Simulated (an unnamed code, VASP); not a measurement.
# Cross-check of Al2AsNO2 (Al2O2 under honeycomb AsN, AB) between VASP and the unnamed code, part 2 of 2

Aim: how closely do two programs agree when they are given the same cell, functional and k mesh? Of the first pair: The structure shown is the start of the unnamed-code relaxation below; VASP solves that cell, so the two are compared at the walk's first step.

VASP 6.6.1 and the unnamed code.

So far: Set-up; the unnamed code: relaxation, PBE with D3(BJ).

### Step 3. VASP: single point, PBE with D3(BJ), start cell, pair 1

Level of this step: PBE with D3(BJ); plane waves and PAW (O, Al, N, As) (VASP).

The same cell, functional, mesh and smearing now go to VASP, with its own data sets.

Lines of VASP's logs that name or quote its potential files are left out.

INCAR reads:

```
SYSTEM = Al2AsNO2
PREC = Accurate
ENCUT = 520
EDIFF = 1E-06
NELM = 120
ISMEAR = -1
SIGMA = 0.05
LREAL = .FALSE.
ALGO = Normal
GGA = PE
IVDW = 12
NBANDS = 20
LORBIT = 11
LWAVE = .FALSE.
LCHARG = .FALSE.
ISIF = 2
LDIPOL = .TRUE.
IDIPOL = 3
DIPOL = 0.5 0.5 0.497
LVHAR = .TRUE.
LASPH = .TRUE.
GGA_COMPAT = .FALSE.
NELMDL = -8
KPAR = 2
```

POSCAR reads:

```
Al2AsNO2
1.0
    2.9720000000      0.0000000000      0.0000000000
   -1.4860000000      2.5738280000      0.0000000000
    0.0000000000      0.0000000000     47.1911430000
O Al N As
2 2 1 1
Direct
    0.3333332686      0.6666665372      0.4142726528
    0.3333332686      0.6666665372      0.5005418707
    0.0000000000      0.0000000000      0.4317668466
    0.0000000000      0.0000000000      0.4830476558
    0.0000000000      0.0000000000      0.5651726427
    0.6666667314      0.3333334628      0.5857273472
```

KPOINTS reads:

```
Automatic mesh
0
Gamma
12 12 1
0 0 0
```

PAW data sets: O, Al, N and As (PBE family, release 64).

On the command line:

```sh
$ mpirun -np 2 vasp_std
```

Numbers of over 12 decimals in the logs are rounded to 6 here.

Output:

```text
[banner, memory and clock lines left out]
running    2 mpi-ranks, on    1 nodes
 distrk:  each k-point on    1 cores,    2 groups
 distr:  one band on    1 cores,    1 groups

 POSCAR found type information on POSCAR O AlN As
 POSCAR found :  4 types and       6 ions
 LDA part: xc-table for (Slater+PW92), standard interpolation
 POSCAR, INCAR and KPOINTS ok, starting setup
 FFT: planning ... GRIDC
 FFT: planning ... GRID_SOFT
 FFT: planning ... GRID
 WAVECAR not read
 entering main loop
       N       E                     dE             d eps       ncg     rms          rms(c)
DAV:   1     0.264235515417E+03    0.26424E+03   -0.98046E+03   808   0.101E+03
DAV:   2     0.779262191732E+01   -0.25644E+03   -0.24158E+03  1208   0.223E+02
DAV:   3    -0.404866864462E+02   -0.48279E+02   -0.47496E+02   920   0.115E+02
DAV:   4    -0.423756383159E+02   -0.18890E+01   -0.18828E+01  1024   0.270E+01
DAV:   5    -0.424003750793E+02   -0.24737E-01   -0.24720E-01  1004   0.291E+00
DAV:   6    -0.424009643217E+02   -0.58924E-03   -0.58920E-03  1132   0.453E-01
DAV:   7    -0.424009783719E+02   -0.14050E-04   -0.14048E-04  1040   0.628E-02
DAV:   8    -0.424009789798E+02   -0.60794E-06   -0.60731E-06  1060   0.113E-02    0.135E+01
DAV:   9    -0.379097213392E+02    0.44913E+01   -0.30977E+01   972   0.339E+01    0.615E+00
DAV:  10    -0.377662611127E+02    0.14346E+00   -0.31005E+00   872   0.984E+00    0.338E+00
DAV:  11    -0.377336986106E+02    0.32563E-01   -0.35315E-01   888   0.407E+00    0.119E+00
DAV:  12    -0.377198796827E+02    0.13819E-01   -0.51012E-02  1044   0.173E+00    0.304E-01
DAV:  13    -0.377180534384E+02    0.18262E-02   -0.86385E-03   940   0.612E-01    0.179E-01
DAV:  14    -0.377159950167E+02    0.20584E-02   -0.28160E-03   968   0.468E-01    0.520E-02
[...]
DAV:  20    -0.377157137161E+02   -0.60988E-04   -0.34109E-06   904   0.133E-02    0.290E-03
DAV:  21    -0.377157519211E+02   -0.38205E-04   -0.18799E-06   788   0.948E-03    0.213E-03
DAV:  22    -0.377157834330E+02   -0.31512E-04   -0.24858E-06   816   0.914E-03    0.118E-03
DAV:  23    -0.377157940258E+02   -0.10593E-04   -0.65180E-07   660   0.494E-03    0.928E-04
DAV:  24    -0.377158043791E+02   -0.10353E-04   -0.25382E-07   656   0.295E-03    0.395E-04
DAV:  25    -0.377158096249E+02   -0.52458E-05   -0.15124E-07   636   0.176E-03    0.276E-04
DAV:  26    -0.377158153197E+02   -0.56949E-05   -0.24866E-07   672   0.147E-03    0.104E-04
DAV:  27    -0.377158161350E+02   -0.81526E-06   -0.25810E-08   636   0.606E-04
   1 F= -.38715999E+02 E0= -.38715999E+02  d E =-.389821E-07
```

Hardware: 2 MPI ranks of Intel Xeon Platinum 8488C (Sapphire Rapids), shared host.

Parts of OUTCAR (step 3):

```text
ion  position               nearest neighbor table
   1  0.333  0.667  0.414-   3 1.90   3 1.90   3 1.90
   2  0.333  0.667  0.501-   4 1.90   4 1.90   4 1.90
   3  0.000  0.000  0.432-   1 1.90   1 1.90   1 1.90   4 2.42
   4  0.000  0.000  0.483-   2 1.90   2 1.90   2 1.90   3 2.42
   5  0.000  0.000  0.565-   6 1.97   6 1.97   6 1.97
   6  0.667  0.333  0.586-   5 1.97   5 1.97   5 1.97

  LATTYP: Found a hexagonal cell.
 ALAT       =     2.9720000000
 C/A-ratio  =    15.8785810902

 Subroutine GETGRP returns: Found  6 space group operations
 (whereof  6 operations were pure point group operations)

The static configuration has the point symmetry C_3v.

 Found     19 irreducible k-points:

   k-points           NKPTS =     19   k-points in BZ     NKDIM =     19   number of bands    NBANDS=     20

   dimension x,y,z NGX =    24 NGY =   24 NGZ =  360
   dimension x,y,z NGXF=    48 NGYF=   48 NGZF=  720

   ENCUT  =  520.0 eV  38.22 Ry    6.18 a.u.   5.53  5.53 87.74*2*pi/ulx,y,z

   NELECT =      28.0000    total number of electrons

 k-points in reciprocal lattice and weights: Automatic mesh
   0.00000000  0.00000000  0.00000000       0.007
   0.08333333  0.00000000  0.00000000       0.042
   0.16666667  0.00000000  0.00000000       0.042
   0.25000000  0.00000000  0.00000000       0.042
   0.33333333  0.00000000  0.00000000       0.042
   0.41666667  0.00000000  0.00000000       0.042
   0.50000000  0.00000000  0.00000000       0.021
   0.08333333  0.08333333  0.00000000       0.042
   0.16666667  0.08333333  0.00000000       0.083
[...]
0.33333333  0.25000000  0.00000000       0.083
   0.33333333  0.33333333  0.00000000       0.014

 dipolmoment           0.000000      0.000000     -0.082564 electrons x Angstroem

 average (electrostatic) potential at core
       1 -78.5094       2 -78.5151       3 -83.0807       4 -83.0859       5 -72.6282
       6 -59.1094

 E-fermi :  -3.1278

 k-point     1 :       0.0000    0.0000    0.0000
  band No.  band energies     occupation
    ...
     10      -6.2493      2.00000
     11      -5.7453      2.00000
     12      -5.7452      2.00000
     13      -5.3078      2.00000
     14      -4.5433      2.00000
     15      -1.7482      0.00000
     16      -0.7724      0.00000
     17       1.0577      0.00000
     18       1.4717      0.00000
     19       1.8208      0.00000
    ...

 k-point     2 :       0.0833    0.0000    0.0000
  band No.  band energies     occupation
    ...
     10      -6.3274      2.00000
     11      -6.2999      2.00000
     12      -5.9039      2.00000
     13      -5.1488      2.00000
     14      -4.4672      2.00000
     15      -1.2293      0.00000
     16      -0.4651      0.00000
     17       1.2142      0.00000
     18       1.5750      0.00000
     19       1.6419      0.00000
    ...

 k-point     3 :       0.1667    0.0000    0.0000
  band No.  band energies     occupation
    ...
     10      -6.4669      2.00000
     11      -6.4349      2.00000
     12      -6.2991      2.00000
     13      -4.9182      2.00000
     14      -4.3519      2.00000
     15      -0.6383      0.00000
     16       0.2183      0.00000
     17       0.7824      0.00000
     18       1.7965      0.00000
     19       2.1139      0.00000
    ...

 Edisp (eV)   -1.00018

  Total      -3.50152    -3.50152    -0.77635     0.00000     0.00000     0.00000
  in kB     -15.54099   -15.54100    -3.44569     0.00000     0.00000     0.00000
  external pressure =      -11.51 kB  Pullay stress =        0.00 kB

  energy-cutoff  :      520.00
  volume of cell :      360.98
      direct lattice vectors                 reciprocal lattice vectors
     2.972000000  0.000000000  0.000000000     0.336473755  0.194263175  0.000000000
    -1.486000000  2.573828000  0.000000000     0.000000000  0.388526351  0.000000000
     0.000000000  0.000000000 47.191143000     0.000000000  0.000000000  0.021190417

 POSITION                                       TOTAL-FORCE (eV/Angst)
 -----------------------------------------------------------------------------------
      0.00000      1.71589     19.55000         0.000000     -0.000000      2.255959
      0.00000      1.71589     23.62114        -0.000000      0.000000     -2.257817
      0.00000      0.00000     20.37557        -0.000000      0.000000     -3.717444
      0.00000      0.00000     22.79557        -0.000000      0.000000      3.779403
      0.00000      0.00000     26.67114        -0.000000      0.000000      0.242053
      1.48600      0.85794     27.64114        -0.000000      0.000000     -0.302154
 -----------------------------------------------------------------------------------
    total drift:                                0.000000      0.000750     -0.000351

  FREE ENERGIE OF THE ION-ELECTRON SYSTEM (eV)
  ---------------------------------------------------
  free  energy   TOTEN  =       -38.7159987588 eV

  energy  without entropy=      -38.7159987199  energy(sigma->0) =      -38.71599874

 vacuum level on the upper side and lower side of the slab         1.357         3.309

 total charge
# of ion       s       p       d       tot
------------------------------------------
    1        1.562   3.489   0.000   5.051
    2        1.563   3.490   0.000   5.052
    3        0.378   0.390   0.000   0.768
    4        0.378   0.390   0.000   0.768
    5        1.303   2.318   0.000   3.622
    6        1.269   1.333   0.119   2.721
--------------------------------------------------
tot          6.454  11.410   0.119  17.983

[... 3 further parts left out ...]
```

### Step 4. Differences

Known differences besides the potentials themselves: the unnamed code cuts the interaction across the vacuum, VASP repeats the sheet with a dipole correction (LDIPOL); the data sets hold 38 valence electrons in the unnamed code (on its default PAW (the set named soft_2) files) and 28 in VASP; the cutoff is 420 eV in the unnamed code and 520 eV in VASP. Total energies have different zeros and are not compared.

Forces (eV/Å; atoms numbered as in POSCAR):

```
atom       unnamed x, y, z          VASP x, y, z
  O1   0.000, 0.000, 2.242   0.000, 0.000, 2.256
  O2  0.000, 0.000, -2.244  0.000, 0.000, -2.258
 Al3  0.000, 0.000, -3.709  0.000, 0.000, -3.717
 Al4   0.000, 0.000, 3.771   0.000, 0.000, 3.779
  N5   0.000, 0.000, 0.348   0.000, 0.000, 0.242
 As6  0.000, 0.000, -0.408  0.000, 0.000, -0.302
```

The forces differ by 36 meV/Å r.m.s., which is 2.4 % of the r.m.s. force of 1.461 eV/Å (both taken over all components). Where the cell holds vacuum, a pressure given here is an average over it and none of the material.

### Step 5. The unnamed code: relaxation, PBE with D3(BJ)

This run makes the geometry at which the two programs are then compared.

The structure compared here is the end of the unnamed-code relaxation.

This is the run of step 2 again, met here at its other cell.

### Step 6. VASP: single point, PBE with D3(BJ), relaxed cell, pair 2

The same cell, functional, mesh and smearing now go to VASP, with its own data sets.

INCAR is that of step 3.

POSCAR reads:

```
Al2AsNO2
1.0
    2.9557328725      0.0000000000      0.0000000000
   -1.4778664362      2.5597397544      0.0000000000
    0.0000000000      0.0000000000     47.1911426367
O Al N As
2 2 1 1
Direct
    0.3333333333      0.6666666667      0.4191621375
    0.3333333333      0.6666666667      0.5022228005
    0.0000000000      0.0000000000      0.4332557164
    0.0000000000      0.0000000000      0.4887694607
    0.0000000000      0.0000000000      0.5584712848
    0.6666666667      0.3333333333      0.5786476290
```

KPOINTS is that of step 3.

On the command line:

```sh
$ mpirun -np 2 vasp_std
```

Output:

```text
[... set-up lines as in an earlier step ...]
 entering main loop
       N       E                     dE             d eps       ncg     rms          rms(c)
DAV:   1     0.233368939476E+03    0.23337E+03   -0.10504E+04   888   0.101E+03
DAV:   2    -0.283279219396E+01   -0.23620E+03   -0.22400E+03  1168   0.220E+02
DAV:   3    -0.419338585684E+02   -0.39101E+02   -0.38565E+02   908   0.105E+02
DAV:   4    -0.433405192700E+02   -0.14067E+01   -0.14004E+01  1016   0.227E+01
[...]
DAV:  27    -0.382109755958E+02   -0.29538E-05   -0.52611E-08   716   0.973E-04    0.173E-04
DAV:  28    -0.382109782096E+02   -0.26138E-05   -0.62891E-08   704   0.677E-04    0.142E-04
DAV:  29    -0.382109789537E+02   -0.74414E-06   -0.82723E-09   708   0.440E-04
   1 F= -.39279316E+02 E0= -.39277294E+02  d E =-.404308E-02
```

Parts of OUTCAR (step 6):

```text
 Edisp (eV)   -1.06834

  Total       0.15739     0.15739     0.01595     0.00000     0.00000     0.00000
  in kB       0.70624     0.70624     0.07159     0.00000     0.00000     0.00000
  external pressure =        0.49 kB  Pullay stress =        0.00 kB

 POSITION                                       TOTAL-FORCE (eV/Angst)
 -----------------------------------------------------------------------------------
     -0.00000      1.70649     19.78074         0.000000     -0.000000      0.022132
     -0.00000      1.70649     23.70047        -0.000000      0.000000     -0.016740
      0.00000      0.00000     20.44583         0.000000     -0.000000     -0.019666
      0.00000      0.00000     23.06559         0.000000     -0.000000      0.013824
      0.00000      0.00000     26.35490         0.000000     -0.000000     -0.114560
      1.47787      0.85325     27.30704         0.000000     -0.000000      0.115009
 -----------------------------------------------------------------------------------
    total drift:                                0.000000      0.000000      0.000514

  FREE ENERGIE OF THE ION-ELECTRON SYSTEM (eV)
  ---------------------------------------------------
  free  energy   TOTEN  =       -39.2793155275 eV

  energy  without entropy=      -39.2752724435  energy(sigma->0) =      -39.27729399

[... 1 part as in an earlier step ...]

[... 2 further parts left out ...]
[key lines of the parts left out:]
E-fermi :  -2.1563
```

### Step 7. Differences

What differs besides the data sets and the points named for the pairs above, as far as they apply: the data sets hold 38 valence electrons in the unnamed code (on its default PAW (the set named soft_2) files) and 28 in VASP. Total energies have different zeros and are not compared.

Forces (eV/Å; atoms numbered as in POSCAR):

```
atom       unnamed x, y, z          VASP x, y, z
  O1   0.000, 0.000, 0.000   0.000, 0.000, 0.022
  O2   0.000, 0.000, 0.000  0.000, 0.000, -0.017
 Al3  0.000, 0.000, -0.001  0.000, 0.000, -0.020
 Al4   0.000, 0.000, 0.000   0.000, 0.000, 0.014
  N5   0.000, 0.000, 0.000  0.000, 0.000, -0.115
 As6   0.000, 0.000, 0.000   0.000, 0.000, 0.115
```

The forces differ by 39 meV/Å r.m.s., where the r.m.s. force is 0.000 eV/Å in the unnamed code and 0.039 eV/Å in VASP: the atoms lie near their places of rest in the unnamed code, so a percentage would say little (all taken over all components). Where the cell holds vacuum, a pressure given here is an average over it and none of the material.

### Step 8. Results

- r.m.s. force difference (single point, PBE with D3(BJ), start cell, pair 1): 2.4 % of the r.m.s. force
- r.m.s. force difference (single point, PBE with D3(BJ), relaxed cell, pair 2): 39 meV/Å

What this shows: The r.m.s. force difference is 39 meV/Å (single point, PBE with D3(BJ), relaxed cell, pair 2), beyond the 12 meV/Å picked in this series as the mark of a large difference. The data sets hold unlike numbers of valence electrons (38 in the unnamed code and 28 in VASP), so part of the differences may come from the potentials. What causes the difference of the single point, PBE with D3(BJ), relaxed cell, pair 2 pair stays open here. How closely two codes agree says nothing of how well the functional describes the real material.

[Lines on the potential files, build, host, timing and source positions are cut from VASP's logs without a mark.]

[Logs are printed without paths, hosts, clocks, repeated set-up lines and the standing remarks that a program may print on its own settings, such as how far it seeks lower states.]

[Hosts, paths, dates, database ids (printed as entryN), source tags and the programs' standing remarks are cut or masked in the printed files.]

[VASP runs that did not converge can be left out without a line of their own.]
